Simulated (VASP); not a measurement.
All values below come from PBE GGA, VASP's PBE PAW potentials (set 64) (plane waves; VASP).

The input files of a VASP run:

### KPOINTS
```
Automatic
0
G
  1 1 1
```

POSCAR:
```
Mo18S36
1
    4.8418266707    -8.8381710809     0.3822155484
    4.6371276807     8.7228003638    -0.4456695232
   -0.0700763499    -0.6258941041    14.0270959481
Mo S
18 36
Direct
  0.3031049995   0.2768874658   0.0054802610
  0.0374171797   0.0671103770   0.4973634203
  0.8966389195   0.2241782763   0.5650377649
  0.6359329234   0.4872575001   0.0195867199
  0.5195613796   0.4295626983   0.8397434985
  0.2694880210   0.6460132571   0.2943416330
  0.4503342051   0.0795528444   0.4108552977
  0.7462949359   0.0369007867   0.8003293242
  0.4513899772   0.7679912987   0.8696231837
  0.4759164304   0.6043642535   0.1239686929
  0.0943518415   0.7331314455   0.4224003667
  0.8000197094   0.3851208854   0.4238661063
  0.9675257732   0.1042177751   0.9599340255
  0.7889276847   0.7145258421   0.5137335564
  0.5497882412   0.3716384193   0.5384707553
  0.7012125800   0.7612449754   0.9231666873
  0.0364916780   0.4214233290   0.0120182157
  0.6281261613   0.7385953146   0.6956889519
  0.4177201602   0.5464383106   0.9533491963
  0.6347064881   0.1825941241   0.5356581485
  0.7896181572   0.5807403360   0.8748639238
  0.6626476714   0.5073209554   0.3920574101
  0.7715907100   0.2442807571   0.7157223776
  0.6763012440   0.9957007604   0.9659781822
  0.0604253567   0.8611737212   0.5719353012
  0.3152839267   0.8593480685   0.9627745467
  0.3091646171   0.2027309820   0.4506005705
  0.5469068613   0.8010373699   0.2462926664
  0.0973081346   0.9776323598   0.0109031383
  0.9831825309   0.5486135781   0.2899939958
  0.2534480695   0.6350078492   0.1198931785
  0.4918539334   0.8826296042   0.7242737487
  0.0632937038   0.2488291771   0.1046147389
  0.9308605801   0.1688400040   0.3992374820
  0.1696977532   0.0763696330   0.8785042695
  0.3638841188   0.8073282796   0.4481290667
  0.9589048546   0.8523705051   0.3719537161
  0.7320605247   0.9195093670   0.5576751187
  0.1550172815   0.6376739829   0.8991906446
  0.3769156377   0.5286859027   0.7561676448
  0.4254307872   0.2469117945   0.7025044054
  0.7403501410   0.5660754811   0.6507540202
  0.4460058518   0.3576474200   0.1535281568
  0.8362602522   0.4344519697   0.0649610552
  0.0169238812   0.5074987463   0.5312383020
  0.2320306051   0.4203230712   0.3286212312
  0.8678650362   0.8902755941   0.7819699948
  0.6419820719   0.1928963620   0.2947059073
  0.0733965003   0.1933680461   0.6461435092
  0.0041067081   0.2920865615   0.8555094971
  0.5020301840   0.2264541435   0.9342047494
  0.2614887264   0.9079359026   0.2909366368
  0.7536195892   0.7609884582   0.0918750248
  0.4992212823   0.5885527482   0.5452704024
```

INCAR:
```
ALGO = Fast
EDIFF = 1E-5
ENCUT = 380
GGA = PE
ISIF = 2
ISMEAR = 0
ISYM = 0
LASPH = .TRUE.
LCHARG = .FALSE.
LMAXMIX = 4
LORBIT = 11
LREAL = Auto
LWAVE = .TRUE.
NEDOS = 601
NELM = 100
NELMIN = 4
PREC = Normal
SIGMA = 0.05
SYSTEM = Mo18S36
```

POTCAR, in this order: Mo S (PBE.64 set). Program: vasp_gam.

The run wrote:

OSZICAR:
```
       N       E                     dE             d eps       ncg     rms          rms(c)
DAV:   1     0.228474873042E+04    0.22847E+04   -0.13423E+05   392   0.119E+03
DAV:   2    -0.936846521832E+02   -0.23784E+04   -0.22821E+04   496   0.291E+02
DAV:   3    -0.383424176064E+03   -0.28974E+03   -0.28147E+03   536   0.922E+01
DAV:   4    -0.397313564787E+03   -0.13889E+02   -0.13695E+02   512   0.224E+01
DAV:   5    -0.397868140379E+03   -0.55458E+00   -0.55171E+00   584   0.427E+00    0.996E+01
RMM:   6    -0.375201683910E+03    0.22666E+02   -0.16875E+02   427   0.205E+01    0.358E+01
RMM:   7    -0.374499872265E+03    0.70181E+00   -0.42147E+01   398   0.134E+01    0.291E+01
RMM:   8    -0.371004631678E+03    0.34952E+01   -0.20805E+01   457   0.832E+00    0.119E+01
RMM:   9    -0.369841590171E+03    0.11630E+01   -0.93642E+00   490   0.492E+00    0.479E+00
RMM:  10    -0.369623377639E+03    0.21821E+00   -0.23240E+00   492   0.251E+00    0.288E+00
RMM:  11    -0.369530342963E+03    0.93035E-01   -0.54718E-01   483   0.131E+00    0.146E+00
RMM:  12    -0.369536039490E+03   -0.56965E-02   -0.26036E-01   509   0.780E-01    0.111E+00
RMM:  13    -0.369526273487E+03    0.97660E-02   -0.78654E-02   483   0.477E-01    0.537E-01
RMM:  14    -0.369528672918E+03   -0.23994E-02   -0.38218E-02   564   0.260E-01    0.408E-01
RMM:  15    -0.369527715003E+03    0.95791E-03   -0.83489E-03   492   0.144E-01    0.252E-01
RMM:  16    -0.369528114663E+03   -0.39966E-03   -0.49895E-03   516   0.990E-02    0.154E-01
RMM:  17    -0.369527895890E+03    0.21877E-03   -0.14579E-03   486   0.645E-02    0.710E-02
RMM:  18    -0.369527878866E+03    0.17024E-04   -0.72376E-04   521   0.368E-02    0.393E-02
RMM:  19    -0.369527887167E+03   -0.83018E-05   -0.21108E-04   499   0.197E-02    0.254E-02
RMM:  20    -0.369527890847E+03   -0.36795E-05   -0.50718E-05   352   0.116E-02
   1 F= -.36952789E+03 E0= -.36952787E+03  d E =-.467468E-04
```

### OUTCAR
```
------------------------ aborting loop because EDIFF is reached ----------------------------------------
  FORCE on cell =-STRESS in cart. coord.  units (eV):
  Direction    XX          YY          ZZ          XY          YZ          ZX
  --------------------------------------------------------------------------------------
  Total       -0.3876591     -0.1368662      1.2937729     -1.2290367     -0.9997657     -0.4905602
  in kB       -0.5332212     -0.1882580      1.7795717     -1.6905278     -1.3751677     -0.6747607
  external PRESSURE =       0.3526975 kB  Pullay stress =       0.0000000 kB
  volume of cell :     1164.80
      direct lattice vectors                 reciprocal lattice vectors
     4.841826671 -8.838171081  0.382215548     0.104804357 -0.055815537 -0.001966929
     4.637127681  8.722800364 -0.445669523     0.106227798  0.058330419  0.003133416
    -0.070076350 -0.625894104 14.027095948     0.000519326  0.003374159  0.071443744
 POSITION                                       TOTAL-FORCE (eV/Angst)
 -----------------------------------------------------------------------------------
      2.75116     -0.26709      0.06932         0.003205     -0.028274     -0.097353
      0.45751     -0.05661      6.96096        -0.102804      0.129718     -0.021483
      5.34132     -6.32284      8.16864        -0.063646     -0.084428     -0.170488
      5.33718     -1.38249      0.30065         0.032557      0.030506      0.101774
      4.44872     -1.37057     11.78630        -0.230587      0.101321     -0.077996
      4.27983      3.06904      3.94385        -0.079911     -0.150283      0.016067
      2.52055     -3.54336      5.89978         0.043829     -0.055875     -0.107542
      3.72846     -6.77493     11.49510         0.053949     -0.127751     -0.031907
      5.68589      2.16528     12.02855        -0.010076      0.052272      0.005148
      5.09813      0.98793      1.65148         0.204203      0.038458      0.077144
      3.82686      5.29668      5.63438         0.012640      0.151972     -0.049598
      5.62971     -3.97667      6.07975        -0.058597      0.087571     -0.035531
      5.10059     -8.24290     13.78844        -0.034718      0.170724     -0.108445
      7.09720     -1.06155      7.18929        -0.004606     -0.026725      0.055037
      4.34758     -1.95442      7.59769         0.044585     -0.053042     -0.050206
      6.86045     -0.13505     12.87810         0.176786      0.033419      0.041352
      2.13004      3.34595     -0.00529         0.095402     -0.020491     -0.089715
      6.41749      0.45571      9.66941         0.096088     -0.047669      0.020843
      4.48963      0.47789     13.28885        -0.118931      0.003968      0.024090
      3.88231     -4.35218      7.67495        -0.048542      0.028675     -0.040094
      6.45485     -2.46067     12.31479         0.151581     -0.132768     -0.142548
      5.53346     -1.67672      5.52660        -0.042505     -0.090207      0.014318
      4.81851     -5.13660     10.22555         0.050202      0.097565      0.023340
      7.82403      2.10343     13.36461         0.018578     -0.043613     -0.015694
      4.24586      6.61983      7.66189        -0.007222      0.006545     -0.000703
      5.44399      4.10679     13.24245        -0.019967     -0.051255     -0.019547
      2.40543     -1.24610      6.34843        -0.014623      0.038079     -0.047229
      6.34528      1.99948      3.30681        -0.127732     -0.134933     -0.073041
      5.00379      7.66084     -0.24557         0.137082     -0.061135     -0.033065
      7.28407     -4.08559      4.19906         0.019662      0.007093      0.003950
      4.16336      3.22399      1.49562         0.005095      0.014993      0.022385
      6.42358      2.89859      9.95409        -0.041932      0.045176      0.031346
      1.45298      1.54561      1.38074        -0.025078      0.009346      0.075332
      5.26202     -7.00423      5.88069         0.016336      0.004534      0.130530
      1.11422     -1.38351     12.35369         0.044386     -0.025486     -0.025198
      5.47414      3.54561      6.06523         0.007579     -0.004999      0.034206
      8.56934     -1.27271      5.20406        -0.036812     -0.003462      0.047006
      7.76931      1.20157      7.69257         0.029947      0.042340     -0.032061
      3.64453      3.62944     12.38809         0.042693      0.031834      0.045722
      4.22355      0.80710     10.51528         0.065920     -0.056014      0.030069
      3.15559     -2.04596      9.90666         0.011673     -0.003449     -0.006171
      6.16401     -2.01288      9.15888         0.027596      0.038178      0.020693
      3.80718     -0.91828      2.16463        -0.023988     -0.090542      0.134761
      6.05908     -3.64203      1.03722        -0.061338      0.045886      0.004803
      2.39805      3.94474      7.23202        -0.050108      0.006649      0.110137
      3.04952      1.40999      4.51096         0.061284      0.121714     -0.035842
      8.27558     -0.39407     10.90371        -0.074160      0.094659      0.016766
      3.98220     -4.17581      4.29328        -0.057868      0.068756      0.184051
      1.20677      0.63360      9.00539         0.043668     -0.034076     -0.010514
      1.31438      1.97606     11.87171         0.034974     -0.043023      0.052160
      3.41537     -3.04643     13.19514        -0.056889     -0.023622      0.037613
      5.45591      5.42657      3.77630        -0.021409     -0.032227     -0.014943
      7.17126     -0.08017      1.23764        -0.038777     -0.067886     -0.019618
      5.10813      0.38034      7.57707        -0.078674     -0.008713     -0.004109
 -----------------------------------------------------------------------------------
    total drift:                               -0.001153     -0.000062      0.005553
  FREE ENERGIE OF THE ION-ELECTRON SYSTEM (eV)
  ---------------------------------------------------
  free  energy   TOTEN  =      -369.5278908468 eV

  energy  without entropy=     -369.5278441000  energy(sigma->0) =     -369.52786747

 total charge

# of ion       s       p       d       tot
------------------------------------------
    1        0.389   0.525   4.463   5.377
    2        0.437   0.581   4.350   5.368
    3        0.418   0.541   4.335   5.294
    4        0.414   0.569   4.478   5.461
    5        0.416   0.543   4.389   5.348
    6        0.451   0.587   4.340   5.378
    7        0.449   0.535   4.380   5.364
    8        0.426   0.524   4.415   5.365
    9        0.438   0.583   4.430   5.451
   10        0.435   0.544   4.376   5.355
   11        0.410   0.565   4.330   5.305
   12        0.409   0.514   4.326   5.249
   13        0.427   0.554   4.451   5.431
   14        0.419   0.569   4.401   5.389
   15        0.412   0.555   4.370   5.337
   16        0.405   0.528   4.450   5.383
   17        0.441   0.525   4.385   5.351
   18        0.408   0.558   4.391   5.357
   19        1.333   2.350   0.000   3.683
   20        1.355   2.347   0.000   3.702
   21        1.365   2.335   0.000   3.700
   22        1.371   2.312   0.000   3.683
   23        1.367   2.314   0.000   3.681
   24        1.353   2.333   0.000   3.686
   25        1.363   2.313   0.000   3.675
   26        1.386   2.276   0.000   3.662
   27        1.339   2.369   0.000   3.708
   28        1.368   2.316   0.000   3.684
   29        1.380   2.269   0.000   3.649
   30        1.363   2.318   0.000   3.681
...
```
(Selected blocks of OUTCAR.)
